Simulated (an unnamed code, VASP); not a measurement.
**Cross-check of RbSbSe3 (perovskite type (invented)) between VASP and the unnamed code**

One calculation is typed for both programs; each brings its own data sets. How far apart do they land? The cell is generated by rule, not measured, and may not be a known phase. The cell is taken from a series of runs on this material, whose earlier steps may have relaxed, scaled, displaced or heated it; both programs get it as it stands.

Main program and level: unnamed code; plane waves, with VASP 6.6.1 beside it; PBEsol.

### 1. Set-up

Symmetry: Pm-3m, No. 221, cubic system. The conventional cell has a = 5.660 Å, b = 5.660 Å, c = 5.660 Å, α = 90.00°, β = 90.00°, γ = 90.00°. Rb has 12 Se at 4.00 Å nearest. Sb has 6 Se at 2.83 Å nearest. Nearest to Se lie 2 Sb at 2.83 Å and 4 Rb at 4.00 Å. Farther neighbours and most contacts between anions are not listed.

Coordinates:

```xyz
5
Lattice="5.6600 0.0000 0.0000 0.0000 5.6600 0.0000 0.0000 0.0000 5.6600" Properties=species:S:1:pos:R:3 pbc="T T T"
Rb    0.0000    0.0000    0.0000
Sb    2.8300    2.8300    2.8300
Se    2.8300    2.8300    0.0000
Se    2.8300    0.0000    2.8300
Se    0.0000    2.8300    2.8300
```

### 2. VASP: single point, PBEsol

With cell and atoms fixed, the geometry can't cause a difference; cores, projectors, grids and the points listed under the comparison can.

Lines of VASP's logs that name or quote its potential files are left out.

Contents of INCAR:

```
PREC = Accurate
ENCUT = 520
EDIFF = 1E-6
ISMEAR = 0
SIGMA = 0.1
LREAL = F
LASPH = T
NELM = 100
ALGO = Normal
ISIF = 2
LWAVE = F
LCHARG = F
GGA = PS
NBANDS = 24
```

Contents of POSCAR:

```
RbSbSe3
1.0
    5.6600000000      0.0000000000      0.0000000000
    0.0000000000      5.6600000000      0.0000000000
    0.0000000000      0.0000000000      5.6600000000
Rb Sb Se
1 1 3
Direct
    0.0000000000      0.0000000000      0.0000000000
    0.5000000000      0.5000000000      0.5000000000
    0.5000000000      0.5000000000      0.0000000000
    0.5000000000      0.0000000000      0.5000000000
    0.0000000000      0.5000000000      0.5000000000
```

Contents of KPOINTS:

```
Automatic mesh
0
Gamma
  4 4 4
```

Potentials, in the order of the species: Rb_sv, Sb and Se (PBE family, release 64).

Started as:

```console
$ mpirun -np 1 vasp_std > vasp.out
```

Numbers of over 12 decimals in the logs are rounded to 6 here.

The program printed:

```text
[banner, memory and clock lines left out]
POSCAR found type information on POSCAR RbSbSe
 POSCAR found :  3 types and       5 ions
|                                                                             |
|                                                                             |
|     You enforced a specific xc type in the INCAR file but a different       |
|     [... a line on the potential file left out ...]
|     I HOPE YOU KNOW WHAT YOU ARE DOING!                                     |
|                                                                             |

 LDA part: xc-table for (Slater+PW92), standard interpolation
 POSCAR, INCAR and KPOINTS ok, starting setup
 FFT: planning ... GRIDC
 FFT: planning ... GRID_SOFT
 FFT: planning ... GRID
 WAVECAR not read
 entering main loop
N       E                     dE             d eps       ncg     rms          rms(c)
DAV:   1     0.176605482114E+03    0.17661E+03   -0.12117E+04   480   0.110E+03
DAV:   2    -0.306487337416E+01   -0.17967E+03   -0.17195E+03   680   0.182E+02
DAV:   3    -0.183335245543E+02   -0.15269E+02   -0.15129E+02   616   0.590E+01
DAV:   4    -0.187828388995E+02   -0.44931E+00   -0.44894E+00   744   0.950E+00
DAV:   5    -0.187895339004E+02   -0.66950E-02   -0.66944E-02   656   0.104E+00    0.468E+00
DAV:   6    -0.179949238371E+02    0.79461E+00   -0.98694E-01   568   0.411E+00    0.277E+00
DAV:   7    -0.179937378714E+02    0.11860E-02   -0.22530E-01   592   0.183E+00    0.119E+00
DAV:   8    -0.179928209304E+02    0.91694E-03   -0.47872E-02   544   0.974E-01    0.691E-01
DAV:   9    -0.179881587243E+02    0.46622E-02   -0.15699E-02   568   0.656E-01    0.176E-01
DAV:  10    -0.179876955635E+02    0.46316E-03   -0.14323E-03   584   0.191E-01    0.857E-02
DAV:  11    -0.179876735982E+02    0.21965E-04   -0.83590E-04   592   0.137E-01    0.532E-02
DAV:  12    -0.179875858911E+02    0.87707E-04   -0.18856E-04   576   0.677E-02    0.211E-02
DAV:  13    -0.179875858542E+02    0.36930E-07   -0.25813E-05   632   0.196E-02    0.492E-03
DAV:  14    -0.179875852538E+02    0.60036E-06   -0.17343E-06   520   0.603E-03
   1 F= -.17987585E+02 E0= -.17958167E+02  d E =-.588370E-01
```

OUTCAR, selected parts (step 2):

```text
 ion  position               nearest neighbor table
   1  0.000  0.000  0.000-   3 4.00   4 4.00   5 4.00   4 4.00   5 4.00   3 4.00   5 4.00   5 4.00
                             3 4.00   4 4.00   4 4.00   3 4.00
   2  0.500  0.500  0.500-   3 2.83   4 2.83   5 2.83   3 2.83   4 2.83   5 2.83
   3  0.500  0.500  0.000-   2 2.83   2 2.83   1 4.00   1 4.00   1 4.00   1 4.00
   4  0.500  0.000  0.500-   2 2.83   2 2.83   1 4.00   1 4.00   1 4.00   1 4.00
   5  0.000  0.500  0.500-   2 2.83   2 2.83   1 4.00   1 4.00   1 4.00   1 4.00

----------------------------------------------------------------------------------------

  volume of cell :     181.3215

  direct lattice vectors                    reciprocal lattice vectors
     5.660000000  0.000000000  0.000000000     0.176678445  0.000000000  0.000000000
     0.000000000  5.660000000  0.000000000     0.000000000  0.176678445  0.000000000
     0.000000000  0.000000000  5.660000000     0.000000000  0.000000000  0.176678445

 Following reciprocal coordinates:
            Coordinates               Weight
  0.000000  0.000000  0.000000      1.000000
  0.250000  0.000000  0.000000      6.000000
  0.500000  0.000000  0.000000      3.000000
  0.250000  0.250000  0.000000     12.000000
  0.500000  0.250000  0.000000     12.000000
  0.500000  0.500000  0.000000      3.000000
  0.250000  0.250000  0.250000      8.000000
  0.500000  0.250000  0.250000     12.000000
  0.500000  0.500000  0.250000      6.000000
  0.500000  0.500000  0.500000      1.000000
   k-points           NKPTS =     10   k-points in BZ     NKDIM =     10   number of bands    NBANDS=     24
   number of dos      NEDOS =    301   number of ions     NIONS =      5
   total plane-waves  NPLWV =  74088
   dimension x,y,z NGX =    42 NGY =   42 NGZ =   42
   dimension x,y,z NGXF=    84 NGYF=   84 NGZF=   84
[...]
12       0.1848      2.00000
     13       0.1848      2.00000
     14       0.2542      2.00000
     15       0.2986      2.00000
     16       0.4184      2.00000
     17       0.4184      2.00000
     18       4.7784      0.00000
     19       5.0810      0.00000
     20       6.2079      0.00000
     21       6.2908      0.00000
     22       6.4681      0.00000
     23       6.4681      0.00000
     24       6.5756      0.00000

 k-point     3 :       0.5000    0.0000    0.0000
  band No.  band energies     occupation
      1     -25.0019      2.00000
      2     -11.6790      2.00000
      3     -10.8283      2.00000
      4     -10.4190      2.00000
      5      -9.0869      2.00000
      6      -9.0869      2.00000
      7      -9.0724      2.00000
      8      -6.9973      2.00000
      9      -3.4016      2.00000
     10      -3.4016      2.00000
     11      -0.9540      2.00000
     12      -0.0372      2.00000
     13      -0.0372      2.00000
     14       0.1256      2.00000
     15       0.3867      2.00000
     16       0.3867      2.00000
     17       0.7090      1.72416
     18       2.3717      0.00000
     19       6.3109      0.00000
     20       6.4707      0.00000
     21       6.6383      0.00000
     22       6.6383      0.00000
     23       6.6394      0.00000
     24       7.4705      0.00000

 k-point     4 :       0.2500    0.2500    0.0000
  band No.  band energies     occupation
      1     -25.0019      2.00000
      2     -11.7230      2.00000
      3     -10.6451      2.00000
      4     -10.5255      2.00000
      5      -9.0872      2.00000
      6      -9.0802      2.00000
      7      -9.0799      2.00000
      8      -7.1642      2.00000
      9      -3.3992      2.00000
     10      -2.4585      2.00000
     11      -1.9611      2.00000
     12      -0.4511      2.00000
     13       0.1270      2.00000
     14       0.2017      2.00000
     15       0.3009      2.00000
     16       0.3357      2.00000
     17       0.7352      1.52806
     18       4.5002      0.00000
     19       4.8305      0.00000
     20       5.6247      0.00000
     21       6.3055      0.00000
     22       6.6394      0.00000
     23       6.8032      0.00000
     24       7.0063      0.00000

 k-point     5 :       0.5000    0.2500    0.0000
  band No.  band energies     occupation
      1     -25.0018      2.00000
      2     -11.5106      2.00000
      3     -10.8323      2.00000
      4     -10.5586      2.00000
      5      -9.0851      2.00000
      6      -9.0809      2.00000
      7      -9.0776      2.00000
      8      -7.5116      2.00000
      9      -3.3306      2.00000
     10      -2.1821      2.00000
     11      -1.0856      2.00000
     12      -0.3927      2.00000
     13      -0.0690      2.00000
     14       0.1377      2.00000
     15       0.2325      2.00000
     16       0.7449      1.43872
     17       0.8406      0.44033
     18       2.2724      0.00000
     19       4.5900      0.00000
     20       6.3367      0.00000
     21       6.7011      0.00000
     22       6.8457      0.00000
     23       7.4607      0.00000
     24       7.6452      0.00000

------------------------ aborting loop because EDIFF is reached ----------------------------------------

  FORCE on cell =-STRESS in cart. coord.  units (eV):
  Direction    XX          YY          ZZ          XY          YZ          ZX
  --------------------------------------------------------------------------------------
  augment   -30.18366   -30.18366   -30.18366     0.00000     0.00000    -0.00000
  -------------------------------------------------------------------------------------
  Total       -5.0674737     -5.0674737     -5.0674737     -0.0000000     -0.0000000      0.0000000
  in kB      -44.7767729    -44.7767729    -44.7767729     -0.0000000     -0.0000000      0.0000000
  external PRESSURE =     -44.7767729 kB  Pullay stress =       0.0000000 kB

 VOLUME and BASIS-vectors are now :
 -----------------------------------------------------------------------------
  energy-cutoff  :      520.00
  volume of cell :      181.32
      direct lattice vectors                 reciprocal lattice vectors
     5.660000000  0.000000000  0.000000000     0.176678445  0.000000000  0.000000000
     0.000000000  5.660000000  0.000000000     0.000000000  0.176678445  0.000000000
     0.000000000  0.000000000  5.660000000     0.000000000  0.000000000  0.176678445

 POSITION                                       TOTAL-FORCE (eV/Angst)
 -----------------------------------------------------------------------------------
      0.00000      0.00000      0.00000         0.000000      0.000000      0.000000
      2.83000      2.83000      2.83000         0.000000      0.000000      0.000000
      2.83000      2.83000      0.00000         0.000000      0.000000      0.000000
      2.83000      0.00000      2.83000         0.000000      0.000000      0.000000
      0.00000      2.83000      2.83000         0.000000      0.000000      0.000000
 -----------------------------------------------------------------------------------
    total drift:                                0.000000     -0.000000      0.000000

  FREE ENERGIE OF THE ION-ELECTRON SYSTEM (eV)
  ---------------------------------------------------
  free  energy   TOTEN  =       -17.9875852538 eV

  energy  without entropy=      -17.9287482981  energy(sigma->0) =      -17.95816678

[... 5 further parts left out ...]
```

The run ends at a pressure of -4.48 GPa.

### 3. The unnamed code: single point, PBEsol

The unnamed code runs on its default PAW (the set named soft_2) files.

The same cell, functional, mesh and smearing now go to the unnamed code, which takes its cutoff from its data sets.

Contents of input.yaml:

```yaml
crystal:
  lattice:
    - [5.66, 0.0, 0.0]
    - [0.0, 5.66, 0.0]
    - [0.0, 0.0, 5.66]
  atoms:
    - { symbol: Rb, position: [0.0, 0.0, 0.0] }
    - { symbol: Sb, position: [0.5, 0.5, 0.5] }
    - { symbol: Se, position: [0.5, 0.5, 0.0] }
    - { symbol: Se, position: [0.5, 0.0, 0.5] }
    - { symbol: Se, position: [0.0, 0.5, 0.5] }
kpoints:
  mp_grid: { grid: [4, 4, 4] }
hamiltonian:
  xc: pbesol
scf:
  occupations: { method: gaussian, width: 0.1 }
output:
  forces: true
  stress: true
  eigenvalues: true
```

Started as:

```console
$ dft run input.yaml --threads 4 --pin off --max-ram 9216MiB --backend cpu --events-out ev --progress --plain --runs-dir out
```

The program printed:

```text
Engine: dft, aarch64-unknown-linux-gnu
Pseudopotentials: kind: paw
Pseudopotential: Rb, paw, valence charge 9, recommended cutoff 420 eV (normal), Rb.paw
Pseudopotential: Sb, paw, valence charge 15, recommended cutoff 420 eV (normal), Sb.paw
Pseudopotential: Se, paw, valence charge 16, recommended cutoff 420 eV (normal), Se.paw
Functional definition: PBEsol
  exchange = pbesol_x
  correlation = pbesol_c
Crystal: 5 atoms, lattice volume = 181.321 Å³
Basis set: ecut = 420 eV, 3575 PW (Γ), exchange–correlation on 80×80×80 points (8 copies of the dense FFT grid, shifted against one another)
Bands: 44, of which v1, the nominal top of the filled ones, is band 36 counted from 1 (35 counted from 0)
Symmetry: 48 space group operations
Space group: Pm-3m (ITA 221), of the structure as read, at distance tolerance 5.7e-5 Å
k-points: 10 of 64
Non-local potential: Rb, projectors of the file, l = 0: 3, l = 1: 2, l = 2: 2
Non-local potential: Sb, projectors of the file, l = 0: 2, l = 1: 2, l = 2: 2, l = 3: 2
Non-local potential: Se, projectors of the file, l = 0: 2, l = 1: 2, l = 2: 3, l = 3: 1
PAW form: soft (Blöchl's): semilocal exchange-correlation on the pseudo side does not see the compensation charge
PAW frozen core: Rb, regenerated for the run's functional, and the local potential with it (the file was generated under x = pbe(κ = 0.804, μ = 0.219515), c = pbe(β = 0.066725))
PAW frozen core: Sb, regenerated for the run's functional, and the local potential with it (the file was generated under x = pbe(κ = 0.804, μ = 0.219515), c = pbe(β = 0.066725))
PAW frozen core: Se, regenerated for the run's functional, and the local potential with it (the file was generated under x = pbe(κ = 0.804, μ = 0.219515), c = pbe(β = 0.066725))
PAW one-centre angular grid: Rb, 110 points (default); XC on 64 Gauss nodes
PAW one-centre angular grid: Sb, 590 points (default); XC on 64 Gauss nodes
PAW one-centre angular grid: Se, 590 points (default); XC on 64 Gauss nodes
Initial density: superposition of atomic densities (neutral atoms: chi_scale 0, normalization atom), corrected by the library's trained network
Initial wavefunctions: pseudopotential atomic-orbital guess
Functional: x = pbesol(κ = 0.804, μ = 0.123457), c = pbesol(β = 0.046)
SCF iter   1: F=—  HF=-25898.527241 eV  |F-HF|=—  |Δ(HF+E_count)|=         —  Δρ=2.27e-3  dr2=1.89e-2  ethr=1.77e-3  ⟨swp⟩=7.9  Hψ=1874  notcnv=0  defer=10
preconditioner: auto → LDOS  [metal: Δε(μ)=0.053 eV  Ē_g=10.112 eV  σ=0.100 eV  W_gap=0.29  n_scr=32 (ndim 8)  ℏωp=15.1 eV  f_vac=0.134  D(μ)=11.48/eV (n_scr^D=122)  β→1.0]
SCF iter   2: F=—  HF=-25898.521605 eV  |F-HF|=—  |Δ(HF+E_count)|=   5.64e-3  Δρ=9.61e-4  dr2=2.15e-3  ethr=2.63e-5  ⟨swp⟩=3.0  Hψ=917  notcnv=0  defer=16
SCF iter   3: F=—  HF=-25898.521795 eV  |F-HF|=—  |Δ(HF+E_count)|=   1.90e-4  Δρ=5.03e-4  dr2=8.76e-4  ethr=2.99e-6  ⟨swp⟩=2.0  Hψ=771  notcnv=0  defer=16
SCF iter   4: F=—  HF=-25898.521255 eV  |F-HF|=—  |Δ(HF+E_count)|=   5.41e-4  Δρ=1.02e-4  dr2=1.86e-5  ethr=1.22e-6  ⟨swp⟩=2.0  Hψ=775  notcnv=0  defer=16
SCF iter   5: F=—  HF=-25898.521260 eV  |F-HF|=—  |Δ(HF+E_count)|=   5.44e-6  Δρ=4.73e-5  dr2=8.94e-6  ethr=2.58e-8  ⟨swp⟩=2.0  Hψ=774  notcnv=0  defer=16
SCF iter   6: F=—  HF=-25898.521260 eV  |F-HF|=—  |Δ(HF+E_count)|=   1.34e-7  Δρ=2.16e-5  dr2=1.34e-6  ethr=1.24e-8  ⟨swp⟩=2.3  Hψ=536  notcnv=0  defer=16
SCF iter   7: F=—  HF=-25898.521260 eV  |F-HF|=—  |Δ(HF+E_count)|=   2.75e-7  Δρ=7.30e-6  dr2=1.54e-7  ethr=1.86e-9  ⟨swp⟩=2.0  Hψ=530  notcnv=0  defer=16
SCF iter   8: F=-25898.521260 eV  HF=-25898.521260 eV  |F-HF|=3.93e-10  |Δ(HF+E_count)|=   8.60e-9  Δρ=1.28e-6  dr2=2.81e-9  ethr=1.39e-10  ⟨swp⟩=11.3  Hψ=1952  notcnv=0
SCF 1 converged in 8 iterations: F = -25898.521260 eV  dr2 = 2.81e-9
  greatest PAW one-centre occupation: 1.000 electrons in one spin orbital (limit 2), on the Se atom at site 4 (counted from 0), in its partial waves of l = 2
SCF converged after 8 iterations
Free energy (F): -25898.521260 eV
Harris-Foulkes:  -25898.521260 eV  (|F-HF|=3.93e-10)
Internal energy: -25898.462058 eV  (E = F + TS)
E sigma→0 (E₀):  -25898.491659 eV
Entropy (-TS):   -0.059202 eV (-11.840 meV/atom)
Fermi energy:    4.117551 eV
--- Per-component energies (eV) ---
  E_band       = -1619.033402
  E_kinetic    = 746.737461
  E_local      = -11392.621013  (includes V_loc(G=0)·N_el)
  E_nonlocal   = -1238.687165
  E_hartree    = 5332.956681
  E_xc         = -571.462180
  E_vxc        = -520.101418  (∫ρ·V_xc dr)
  E_paw        = -12673.040761  (= ΣΔE_a)
  E_vpaw       = 119.728157  (= ΣTr[D̂ρ^β])
  E_aug_tail   = -0.001784  (compensation charges beyond the density's cutoff)
  E_ewald      = -6105.824175
  E_core_change = 3.480879  (= ΣΔE_core)
  E_smearing   = -0.059202  (= −TS)
  E_closure    = -0.000000  (closes the sum)
  Σ components = -25898.521260   (vs F -25898.521260, Δ=0.00e0)
--- Forces (eV/Å), atoms counted from 1 ---
  atom   1  Rb    -0.00000000     0.00000000     0.00000000
  atom   2  Sb     0.00000000     0.00000000     0.00000000
  atom   3  Se     0.00000000    -0.00000000     0.00000000
  atom   4  Se     0.00000000    -0.00000000     0.00000000
  atom   5  Se     0.00000000    -0.00000000     0.00000000
  max |Σ_I F_I| component: 6.36e-29 eV/Å
--- Stress (GPa, compression-positive) ---
       -4.474765       0.000000       0.000000
        0.000000      -4.474765       0.000000
        0.000000       0.000000      -4.474765
  P = ⅓ Tr σ = -4.4748 GPa (-44.748 kbar)
--- Band table (eV; the first three rows and the last of 10) ---
  k-point 0: bands = [... 32 lower, 3.7283, 3.7283, 3.8102, 3.8102, 3.8102, 7.6569, 9.2555, 9.2555, ... 4 higher]
  k-point 1: bands = [... 32 lower, 3.5176, 3.5870, 3.6309, 3.7508, 3.7508, 8.1166, 8.4119, 9.5690, ... 4 higher]
  k-point 2: bands = [... 32 lower, 3.2962, 3.4588, 3.7193, 3.7193, 4.0385, 5.7098, 9.6446, 9.8011, ... 4 higher]
  k-point 9: bands = [... 32 lower, 3.1495, 4.5503, 4.5503, 4.5503, 4.6152, 4.6152, 4.6152, 5.7876, ... 4 higher]
```

The job ended after 1.3 s (4 threads of Arm Neoverse V2, shared host; peak memory 0.53 GiB).

The run ends at a pressure of -4.47 GPa.

### 4. Side by side

Known differences besides the potentials themselves: the data sets hold 72 valence electrons in the unnamed code (on its default PAW (the set named soft_2) files) and 32 in VASP; the cutoff is 420 eV in the unnamed code and 520 eV in VASP; the unnamed code makes its cores anew for this functional, VASP keeps those of its PBE data sets. Total energies have different zeros and are not compared.

Both answers:

| quantity | unnamed code | VASP | difference |
| --- | --- | --- | --- |
| pressure (GPa) | -4.47 | -4.48 | 0.00 |

### 5. Results

| Property | Result |
| --- | --- |
| difference in pressure (single point, PBEsol) | 0.0029 GPa |

**Reading.** The difference in pressure is 0.0029 GPa (single point, PBEsol), within the 1 GPa picked in this series as the mark of a large difference. The data sets hold unlike numbers of valence electrons (72 in the unnamed code and 32 in VASP), so part of the differences may come from the potentials. How closely two codes agree says nothing of how well the functional describes the real material.

[Lines on the potential files, build, host, timing and source positions are cut from VASP's logs without a mark.]

[Logs are printed without paths, hosts, clocks, repeated set-up lines and the standing remarks that a program may print on its own settings, such as how far it seeks lower states.]

[Hosts, paths, dates, database ids (printed as entryN), source tags and the programs' standing remarks are cut or masked in the printed files.]

[VASP runs that did not converge can be left out without a line of their own.]
